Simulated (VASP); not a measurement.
Level of theory: PBE GGA, VASP's PBE PAW potentials (set 64) (plane waves; VASP).

VASP input:

INCAR:
```
# general
SYSTEM   =  Ga5In3As8
PREC     =  Accurate
ENCUT    =  400   # plane-wave cut-off (eV)
LREAL    =  Auto   # projection in real space or not
LASPH    =  .TRUE.

# electronic loop
EDIFF    =  1E-6   # SCF stop (eV)
NELM     =  100   # most electronic steps
ALGO     =  Normal   # blocked Davidson
LMAXMIX  =  4   # l cut-off of mixed one-centre charges

# smearing
ISMEAR   =  1
SIGMA    =  0.1

# functional
GGA      =  PE   # PBE

# ions
IBRION   =  2
NSW      =  60   # most ionic steps
ISIF     =  3   # ions, shape and volume
EDIFFG   =  -0.02   # ionic stop

# output
LWAVE    =  .FALSE.
LCHARG   =  .FALSE.
```

File POSCAR:
```
Ga5In3As8
1
   -0.0000000000     5.9337836800     5.9137336884
    5.9137336884    -0.0000000000     5.9137336884
    5.9137336884     5.9337836800     0.0000000000
Ga As In
5 8 3
Direct
  0.0002350281   0.9997649719   0.9997649719
  0.0002350281   0.5002350281   0.9997649719
  0.5000000000   0.0000000000   0.0000000000
  0.4997649719   0.9997649719   0.5002350281
  0.4997649719   0.5002350281   0.5002350281
  0.1294175260   0.1295750230   0.1114324280
  0.1347402305   0.1152832998   0.6347402305
  0.1152362392   0.6347402305   0.1152832998
  0.1347402305   0.6152362392   0.6347402305
  0.6295750230   0.1114324280   0.1295750230
  0.6114324280   0.1295750230   0.6294175260
  0.6295750230   0.6294175260   0.1295750230
  0.6152832998   0.6347402305   0.6152362392
  0.9997635518   0.0002364482   0.4997635518
  0.0000000000   0.5000000000   0.5000000000
  0.5002364482   0.4997635518   0.0002364482
```

File KPOINTS:
```
Automatic mesh
0
Gamma
4 4 4
0 0 0
```

POTCAR, in this order: Ga_d As In_d (PBE.64 set). Program: vasp_std.

The run wrote:

File OUTCAR:
```
 ion  position               nearest neighbor table
   1  0.000  1.000  1.000-   7 2.50   8 2.50   6 2.54  10 2.54
   2  0.000  0.500  1.000-   8 2.50   9 2.50   6 2.54  12 2.54
   3  0.500  0.000  0.000-   6 2.54  10 2.54  11 2.54  12 2.54
   4  0.500  1.000  0.500-  13 2.50   7 2.50  11 2.54  10 2.54
   5  0.500  0.500  0.500-   9 2.50  13 2.50  12 2.54  11 2.54
   6  0.129  0.130  0.111-   3 2.54   2 2.54   1 2.54  14 2.65
   7  0.135  0.115  0.635-   1 2.50   4 2.50  15 2.63  14 2.63
   8  0.115  0.635  0.115-   1 2.50   2 2.50  15 2.63  16 2.63
   9  0.135  0.615  0.635-   2 2.50   5 2.50  15 2.63  14 2.63
  10  0.630  0.111  0.130-   3 2.54   4 2.54   1 2.54  16 2.65
  11  0.611  0.130  0.629-   3 2.54   4 2.54   5 2.54  14 2.65
  12  0.630  0.629  0.130-   3 2.54   2 2.54   5 2.54  16 2.65
  13  0.615  0.635  0.615-   4 2.50   5 2.50  15 2.63  16 2.63
  14  1.000  0.000  0.500-   7 2.63   9 2.63   6 2.65  11 2.65
  15  0.000  0.500  0.500-   7 2.63   8 2.63   9 2.63  13 2.63
  16  0.500  0.500  0.000-   8 2.63  13 2.63  12 2.65  10 2.65
  LATTYP: Found a body centered tetragonal cell.
 ALAT       =     8.3632823864
 C/A-ratio  =     1.4190083285
 Subroutine PRICEL returns:
 Original cell was already a primitive cell.
 Subroutine GETGRP returns: Found  8 space group operations
The static configuration has the point symmetry C_2 .
 The point group associated with its full space group is D_2d.
The dynamic configuration has the point symmetry C_2 .
 Subroutine INISYM returns: Found  8 space group operations
 Subroutine IBZKPT returns following result:
 Found     13 irreducible k-points:

 Following reciprocal coordinates:
            Coordinates               Weight
  0.000000  0.000000  0.000000      1.000000
  0.250000  0.000000  0.000000      8.000000
  0.500000  0.000000  0.000000      4.000000
  0.250000  0.250000  0.000000      4.000000
  0.500000  0.250000 -0.000000     16.000000
 -0.250000  0.250000  0.000000      8.000000
  0.500000  0.500000  0.000000      2.000000
  0.250000  0.000000  0.250000      2.000000
...
```

File OSZICAR:
```
       N       E                     dE             d eps       ncg     rms          rms(c)
DAV:   1     0.140170929191E+04    0.14017E+04   -0.53288E+04  2372   0.183E+03
DAV:   2     0.208595050453E+03   -0.11931E+04   -0.11563E+04  2372   0.537E+02
DAV:   3    -0.416858301705E+02   -0.25028E+03   -0.23753E+03  2582   0.210E+02
DAV:   4    -0.645457685436E+02   -0.22860E+02   -0.22363E+02  2752   0.604E+01
DAV:   5    -0.656465182052E+02   -0.11007E+01   -0.10930E+01  3040   0.143E+01    0.112E+01
DAV:   6    -0.642626954052E+02    0.13838E+01   -0.29581E+00  3146   0.126E+01    0.533E+00
DAV:   7    -0.641435895329E+02    0.11911E+00   -0.15071E+00  3032   0.392E+00    0.176E+00
DAV:   8    -0.641528611426E+02   -0.92716E-02   -0.24980E-01  2834   0.387E+00    0.610E-01
DAV:   9    -0.641526248529E+02    0.23629E-03   -0.26097E-02  2656   0.169E+00    0.441E-01
DAV:  10    -0.641536320892E+02   -0.10072E-02   -0.86949E-03  3194   0.118E+00    0.413E-01
DAV:  11    -0.641544226745E+02   -0.79059E-03   -0.37333E-03  2688   0.319E-01    0.641E-02
DAV:  12    -0.641542662904E+02    0.15638E-03   -0.60829E-04  3426   0.357E-01    0.796E-02
DAV:  13    -0.641542803142E+02   -0.14024E-04   -0.18957E-04  3008   0.119E-01    0.119E-02
DAV:  14    -0.641542878182E+02   -0.75040E-05   -0.58584E-05  2650   0.632E-02    0.173E-02
DAV:  15    -0.641542888943E+02   -0.10761E-05   -0.15743E-05  2264   0.622E-02    0.520E-03
DAV:  16    -0.641542900920E+02   -0.11977E-05   -0.90483E-06  2082   0.179E-02    0.156E-03
DAV:  17    -0.641542905922E+02   -0.50014E-06   -0.73373E-07  1392   0.699E-03
   1 F= -.64154291E+02 E0= -.64154484E+02  d E =-.641543E+02
       N       E                     dE             d eps       ncg     rms          rms(c)
DAV:   1    -0.641661331219E+02   -0.11843E-01   -0.25075E-01  3108   0.410E+00    0.657E-01
DAV:   2    -0.641570513700E+02    0.90818E-02   -0.29218E-02  2952   0.158E+00    0.280E-01
DAV:   3    -0.641549544089E+02    0.20970E-02   -0.56055E-03  3048   0.615E-01    0.708E-02
DAV:   4    -0.641548570198E+02    0.97389E-04   -0.86857E-04  2694   0.197E-01    0.488E-02
DAV:   5    -0.641548426799E+02    0.14340E-04   -0.97319E-05  2650   0.114E-01    0.187E-02
DAV:   6    -0.641548445410E+02   -0.18611E-05   -0.33188E-05  2566   0.628E-02    0.788E-03
DAV:   7    -0.641548448989E+02   -0.35784E-06   -0.12181E-05  2266   0.229E-02    0.500E-03
DAV:   8    -0.641548447980E+02    0.10085E-06   -0.26052E-06  1642   0.147E-02
   2 F= -.64154845E+02 E0= -.64155035E+02  d E =-.554206E-03
```

File OUTCAR:
```
------------------------ aborting loop because EDIFF is reached ----------------------------------------
  FORCE on cell =-STRESS in cart. coord.  units (eV):
  Direction    XX          YY          ZZ          XY          YZ          ZX
  --------------------------------------------------------------------------------------
  Total        0.0800932      0.1790221      0.0800932      0.0000000      0.0000000      0.0000000
  in kB        0.3101581      0.6932569      0.3101581      0.0000000      0.0000000      0.0000000
  external PRESSURE =       0.4378577 kB  Pullay stress =       0.0000000 kB
  volume of cell :      413.74
      direct lattice vectors                 reciprocal lattice vectors
     0.000000000  5.928944152  5.906875314    -0.084647123  0.084332048  0.084647123
     5.906875314 -0.000000000  5.906875314     0.084647123 -0.084332048  0.084647123
     5.906875314  5.928944152  0.000000000     0.084647123  0.084332048 -0.084647123
 POSITION                                       TOTAL-FORCE (eV/Angst)
 -----------------------------------------------------------------------------------
     11.81199      5.92894      5.90688         0.014603     -0.000000      0.000000
      8.86031      5.92894      2.95519         0.000000     -0.000000     -0.014603
      5.90688      2.96447      8.86031        -0.000000      0.000000      0.000000
      8.86031      5.92894      8.85856         0.000000     -0.000000      0.014603
      5.90863      5.92894      5.90688        -0.014603     -0.000000      0.000000
      1.42344      1.42796      1.53000        -0.002124     -0.005105      0.002124
      4.43009      4.56304      1.47665        -0.003240      0.010816     -0.003240
      4.43009      1.36590      4.43022        -0.003240     -0.010816      0.003240
      7.38366      4.56304      4.43022         0.003240      0.010816      0.003240
      1.42344      4.50099      4.37688        -0.002124      0.005105     -0.002124
      4.48344      7.35690      4.37688         0.002124     -0.005105     -0.002124
      4.48344      4.50099      7.43687         0.002124      0.005105      0.002124
      7.38366      7.29484      7.38353         0.003240     -0.010816     -0.003240
      2.95344      8.88996      5.90688        -0.000000     -0.004489      0.000000
      5.90688      2.96447      2.95344        -0.000000      0.000000     -0.000000
      2.95344      2.96792      5.90688        -0.000000      0.004489      0.000000
 -----------------------------------------------------------------------------------
    total drift:                                0.000014      0.000015      0.000014
  FREE ENERGIE OF THE ION-ELECTRON SYSTEM (eV)
  ---------------------------------------------------
  free  energy   TOTEN  =       -64.1548447980 eV

  energy  without entropy=      -64.1554161075  energy(sigma->0) =      -64.15503523

 reached required accuracy - stopping structural energy minimisation
```
(Selected blocks of OUTCAR.)

**CONTCAR**
```
Ga5In3As8
   1.00000000000000
     0.0000000000000000    5.9289441520974542    5.9068753137452408
     5.9068753137452408   -0.0000000000000000    5.9068753137452408
     5.9068753137452408    5.9289441520974542    0.0000000000000000
  Ga              As              In
     5     8     3
Direct
     0.0001486573760663    0.9998513426239337    0.9998513426239337
     0.0001486573760663    0.5001486573760663    0.9998513426239337
     0.5000000000000000    1.0000000000000000    0.0000000000000000
     0.4998513426239337    0.9998513426239337    0.5001486573760663
     0.4998513426239337    0.5001486573760663    0.5001486573760663
     0.1294426261252491    0.1295774297423722    0.1114025143900065
     0.1348108886723235    0.1151775870003922    0.6348108886723235
     0.1152006356549609    0.6348108886723235    0.1151775870003922
     0.1348108886723235    0.6152006356549609    0.6348108886723235
     0.6295774297423722    0.1114025143900065    0.1295774297423722
     0.6114025143900066    0.1295774297423722    0.6294426261252491
     0.6295774297423722    0.6294426261252491    0.1295774297423722
     0.6151775870003922    0.6348108886723235    0.6152006356549609
     0.9997088938304454    0.0002911061695547    0.4997088938304454
     0.0000000000000000    0.5000000000000000    0.5000000000000000
     0.5002911061695546    0.4997088938304454    0.0002911061695547
```

**OUTCAR**
```
 val. band max:        3.6157825716   @ k =   0.0000   0.0000   0.0000

 cond. band min:       3.6963448173   @ k =   0.0000   0.0000   0.0000


 Fermi energy:         3.6860203862

 k-point     1 :       0.0000    0.0000    0.0000
  band No.  band energies     occupation
      1     -11.1359      2.00000
      2     -11.1350      2.00000
      3     -11.1350      2.00000
      4     -11.1228      2.00000
      5     -11.1106      2.00000
      6     -11.1020      2.00000
      7     -11.1020      2.00000
      8     -11.0759      2.00000
      9     -11.0669      2.00000
     10     -11.0669      2.00000
     11     -11.0652      2.00000
     12     -11.0636      2.00000
     13     -11.0582      2.00000
     14     -11.0582      2.00000
     15     -11.0457      2.00000
     16     -11.0390      2.00000
     17     -11.0370      2.00000
     18     -11.0311      2.00000
     19     -11.0224      2.00000
     20     -11.0224      2.00000
     21     -11.0198      2.00000
     22     -11.0166      2.00000
     23     -11.0109      2.00000
     24     -11.0109      2.00000
     25     -11.0044      2.00000
     26     -10.6652      2.00000
     27     -10.6633      2.00000
     28     -10.6633      2.00000
     29     -10.6187      2.00000
     30     -10.6017      2.00000
     31     -10.6017      2.00000
     32     -10.5582      2.00000
     33     -10.5582      2.00000
     34     -10.5479      2.00000
     35     -10.5131      2.00000
     36     -10.5001      2.00000
     37     -10.4963      2.00000
     38     -10.4843      2.00000
     39     -10.4826      2.00000
     40     -10.4646      2.00000
     41      -8.3512      2.00000
     42      -6.8843      2.00000
     43      -6.8843      2.00000
     44      -6.8523      2.00000
     45      -6.8452      2.00000
     46      -6.2646      2.00000
     47      -6.2643      2.00000
     48      -6.2643      2.00000
     49      -2.8762      2.00000
     50      -2.6991      2.00000
     51      -2.4785      2.00000
...
```

Unless said otherwise, spin-orbit coupling is left out, though it shifts the bands of the heavy elements here.
